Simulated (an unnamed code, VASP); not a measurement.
# Cross-check of SiC between VASP and the unnamed code, part 2 of 2

Aim: how closely do two programs agree when they are given the same cell, functional and k mesh? The cell is taken from a series of runs on this material, whose earlier steps may have relaxed, scaled, displaced or heated it; both programs get it as it stands.

VASP 6.6.1 and the unnamed code.

So far. Step 2 (unnamed code: single point, HSE06): The run ends at a pressure of 3.06 GPa, with forces up to 0.030 eV/Å.

### Step 3. VASP: single point, HSE06

Level of this step: HSE06; plane waves and PAW (Si, C) (VASP).

The same cell, functional, mesh and smearing now go to VASP, with its own data sets.

Lines of VASP's logs that name or quote its potential files are left out.

The run reads the wave functions of an earlier VASP run, which isn't shown here.

INCAR

```
SYSTEM = SiC
PREC = Accurate
ENCUT = 520
EDIFF = 1E-06
NELM = 100
ISMEAR = -1
SIGMA = 0.02
LREAL = .FALSE.
ALGO = Normal
LHFCALC = .TRUE.
AEXX = 0.25
GGA = PE
HFSCREEN = 0.208
LASPH = .TRUE.
NBANDS = 14
PRECFOCK = Fast
LORBIT = 11
LWAVE = .FALSE.
LCHARG = .FALSE.
KPAR = 8
ISIF = 2
```

POSCAR

```
SiC
1.0
    3.0451479300      0.0000000000      0.0000000000
   -1.5225739650      2.6371754657      0.0000000000
    0.0000000000      0.0000000000      5.0586552334
Si C
2 2
Direct
    0.3333333333      0.6666666667      0.0001906038
    0.6666666667      0.3333333333      0.5001906038
    0.6666666667      0.3333333333      0.1258162962
    0.3333333333      0.6666666667      0.6258162962
```

KPOINTS

```
Automatic mesh
0
Gamma
7 7 4
0 0 0
```

The projector-augmented-wave data sets are Si and C (PBE family, release 64).

Run with:

```console
$ mpirun -np 8 vasp_std
```

Numbers of over 12 decimals in the logs are rounded to 6 here.

What it wrote:

```text
[banner, memory and clock lines left out]
running    8 mpi-ranks, on    1 nodes
 distrk:  each k-point on    1 cores,    8 groups
 distr:  one band on    1 cores,    1 groups

 POSCAR found type information on POSCAR SiC
 POSCAR found :  2 types and       4 ions
|                                                                             |
|           W    W    AA    RRRRR   N    N  II  N    N   GGGG   !!!           |
|           W    W   A  A   R    R  NN   N  II  NN   N  G    G  !!!           |
|           W    W  A    A  R    R  N N  N  II  N N  N  G       !!!           |
|           W WW W  AAAAAA  RRRRR   N  N N  II  N  N N  G  GGG   !            |
|           WW  WW  A    A  R   R   N   NN  II  N   NN  G    G                |
|           W    W  A    A  R    R  N    N  II  N    N   GGGG   !!!           |
|                                                                             |
|     For optimal performance we recommend to set                             |
|       NCORE = 2 up to number-of-cores-per-socket                            |
|     NCORE specifies how many cores store one orbital (NPAR=cpu/NCORE).      |
|     This setting can greatly improve the performance of VASP for DFT.       |
|     The default, NCORE=1 might be grossly inefficient on modern             |
|     multi-core architectures or massively parallel machines. Do your        |
|     Unfortunately you need to use the default for GW and RPA                |
|     calculations (for HF NCORE is supported but not extensively tested      |
|     yet).                                                                   |
|                                                                             |

 LDA part: xc-table for (Slater+PW92), standard interpolation
 found WAVECAR, reading the header
 POSCAR, INCAR and KPOINTS ok, starting setup
 FFT: planning ... GRIDC
 FFT: planning ... GRID_SOFT
 FFT: planning ... GRID
 reading WAVECAR
 the WAVECAR file was read successfully
 initial charge from wavefunction
 entering main loop
       N       E                     dE             d eps       ncg     rms          rms(c)
DAV:   1    -0.348234128306E+02   -0.34823E+02   -0.54654E-01   684   0.570E+00    0.392E+00
DAV:   2    -0.348272433134E+02   -0.38305E-02   -0.14324E-02   876   0.907E-01    0.271E+00
DAV:   3    -0.348262238542E+02    0.10195E-02   -0.40440E-04   852   0.161E-01    0.159E+00
DAV:   4    -0.348258768933E+02    0.34696E-03   -0.14064E-04   852   0.817E-02    0.909E-01
DAV:   5    -0.348257681512E+02    0.10874E-03   -0.41078E-05   834   0.452E-02    0.515E-01
DAV:   6    -0.348257325226E+02    0.35629E-04   -0.11394E-05   870   0.263E-02    0.292E-01
DAV:   7    -0.348257211329E+02    0.11390E-04   -0.37243E-06   810   0.158E-02    0.166E-01
DAV:   8    -0.348257174594E+02    0.36734E-05   -0.11474E-06   462   0.921E-03    0.957E-02
DAV:   9    -0.348257163703E+02    0.10891E-05   -0.48987E-07   414   0.644E-03    0.539E-02
DAV:  10    -0.348257161152E+02    0.25509E-06   -0.13508E-07   378   0.343E-03
   1 F= -.34825716E+02 E0= -.34825716E+02  d E =-.140637E-11
```

Hardware: 8 MPI ranks of Intel Xeon Platinum 8488C (Sapphire Rapids), shared host.

From OUTCAR (step 3):

```text
ion  position               nearest neighbor table
   1  0.333  0.667  0.000-   3 1.87   3 1.87   3 1.87   4 1.89   2 3.08   2 3.08   2 3.08   2 3.08
                             2 3.08   2 3.08
   2  0.667  0.333  0.500-   4 1.87   4 1.87   4 1.87   3 1.89   1 3.08   1 3.08   1 3.08   1 3.08
                             1 3.08   1 3.08
   3  0.667  0.333  0.126-   1 1.87   1 1.87   1 1.87   2 1.89
   4  0.333  0.667  0.626-   2 1.87   2 1.87   2 1.87   1 1.89

  LATTYP: Found a hexagonal cell.
 ALAT       =     3.0451479300
 C/A-ratio  =     1.6612182231

 Subroutine GETGRP returns: Found 12 space group operations
 (whereof  6 operations were pure point group operations)

The static configuration has the point symmetry C_3v.
 The point group associated with its full space group is C_6v.

 Found     24 irreducible k-points:

   k-points           NKPTS =     24   k-points in BZ     NKDIM =    196   number of bands    NBANDS=     14

   dimension x,y,z NGX =    24 NGY =   24 NGZ =   40
   dimension x,y,z NGXF=    48 NGYF=   48 NGZF=   80

   ENCUT  =  520.0 eV  38.22 Ry    6.18 a.u.   5.66  5.66  9.41*2*pi/ulx,y,z

   NELECT =      16.0000    total number of electrons

 k-points in reciprocal lattice and weights: Automatic mesh
   0.00000000  0.00000000  0.00000000       0.005
   0.14285714  0.00000000  0.00000000       0.031
   0.28571429  0.00000000  0.00000000       0.031
   0.42857143 -0.00000000  0.00000000       0.031
   0.14285714  0.14285714  0.00000000       0.031
   0.28571429  0.14285714  0.00000000       0.061
   0.42857143  0.14285714  0.00000000       0.031
   0.28571429  0.28571429  0.00000000       0.031
   0.00000000  0.00000000  0.25000000       0.010
[...]
0.42857143  0.14285714  0.50000000       0.031
   0.28571429  0.28571429  0.50000000       0.031

  exchange ACFDT corr.  =         0.00000000  see jH, gK, PRB 81, 115126

 average (electrostatic) potential at core
       1 -76.4586       2 -76.4586       3 -40.6640       4 -40.6640

 E-fermi :   8.3544

 k-point     1 :       0.0000    0.0000    0.0000
  band No.  band energies     occupation
    ...
      4       6.4907      2.00000
      5       6.4907      2.00000
      6       7.6536      2.00000
      7       7.9014      2.00000
      8       7.9014      2.00000
      9      14.2037      0.00000
     10      15.3102      0.00000
     11      15.9788      0.00000
     12      15.9788      0.00000
     13      17.1104      0.00000
    ...

 k-point     2 :       0.1429    0.0000    0.0000
  band No.  band energies     occupation
    ...
      4       4.6218      2.00000
      5       5.8922      2.00000
      6       6.5595      2.00000
      7       7.3978      2.00000
      8       7.6575      2.00000
      9      14.3021      0.00000
     10      15.7289      0.00000
     11      16.3753      0.00000
     12      16.6885      0.00000
     13      16.8180      0.00000
    ...

 k-point     3 :       0.2857    0.0000    0.0000
  band No.  band energies     occupation
    ...
      4       1.5844      2.00000
      5       3.9031      2.00000
      6       4.9227      2.00000
      7       6.3954      2.00000
      8       7.0503      2.00000
      9      12.7770      0.00000
     10      14.3582      0.00000
     11      16.5845      0.00000
     12      16.8878      0.00000
     13      17.4192      0.00000
    ...

  Total        1.2495358      1.2495358     -0.4894679     -0.0000000     -0.0000000      0.0000000
  in kB       49.2806889     49.2806889    -19.3042211     -0.0000000     -0.0000000      0.0000000
  external PRESSURE =      26.4190522 kB  Pullay stress =       0.0000000 kB

  energy-cutoff  :      520.00
  volume of cell :       40.62
      direct lattice vectors                 reciprocal lattice vectors
     3.045147930  0.000000000  0.000000000     0.328391271  0.189596789  0.000000000
    -1.522573965  2.637175466  0.000000000     0.000000000  0.379193578  0.000000000
     0.000000000  0.000000000  5.058655233     0.000000000  0.000000000  0.197680995

 POSITION                                       TOTAL-FORCE (eV/Angst)
 -----------------------------------------------------------------------------------
     -0.00000      1.75812      0.00096        -0.000000      0.000000      0.030225
      1.52257      0.87906      2.53029        -0.000000     -0.000000      0.030225
      1.52257      0.87906      0.63646        -0.000000     -0.000000     -0.030225
     -0.00000      1.75812      3.16579         0.000000      0.000000     -0.030225
 -----------------------------------------------------------------------------------
    total drift:                               -0.000000     -0.000000      0.000013

  FREE ENERGIE OF THE ION-ELECTRON SYSTEM (eV)
  ---------------------------------------------------
  free  energy   TOTEN  =       -34.8257161152 eV

  energy  without entropy=      -34.8257161152  energy(sigma->0) =      -34.82571612

 total charge
# of ion       s       p       d       tot
------------------------------------------
    1        0.721   0.996   0.000   1.716
    2        0.721   0.996   0.000   1.716
    3        0.842   1.731   0.000   2.572
    4        0.842   1.731   0.000   2.572
--------------------------------------------------
tot          3.125   5.453   0.000   8.578

[... 3 further parts left out ...]
```

The run ends at a pressure of 2.64 GPa, with forces up to 0.030 eV/Å.

### Step 4. Differences

Known differences besides the potentials themselves: exact exchange at q = 0 is treated differently, which shows on coarse meshes; VASP keeps PBE cores, the unnamed code makes them for the functional; the cutoff is 600 eV in the unnamed code and 520 eV in VASP; VASP takes a coarser grid for exact exchange (PRECFOCK = Fast). Total energies have different zeros and are not compared.

Compared:

```tsv
quantity	unnamed code	VASP	difference
pressure (GPa)	3.06	2.64	+0.41
gap on the k mesh (eV)	3.373	3.373	0.000
```

A gap on the mesh is an upper bound, since the band edges may lie between its points.

### Step 5. What came out

```
difference in gap on the k mesh (single point, HSE06) : -2.9e-4 eV
```

The difference in gap on the k mesh is -2.9e-4 eV (single point, HSE06), within the 0.08 eV picked in this series as the mark of a large difference. Such differences can come from data sets, numerical settings and the points named under the comparisons, not from the functional's error against experiment.

[Lines on the potential files, build, host, timing and source positions are cut from VASP's logs without a mark.]

[Logs are printed without paths, hosts, clocks, repeated set-up lines and the standing remarks that a program may print on its own settings, such as how far it seeks lower states.]

[Hosts, paths, dates, database ids (printed as entryN), source tags and the programs' standing remarks are cut or masked in the printed files.]

[VASP runs that did not converge can be left out without a line of their own.]
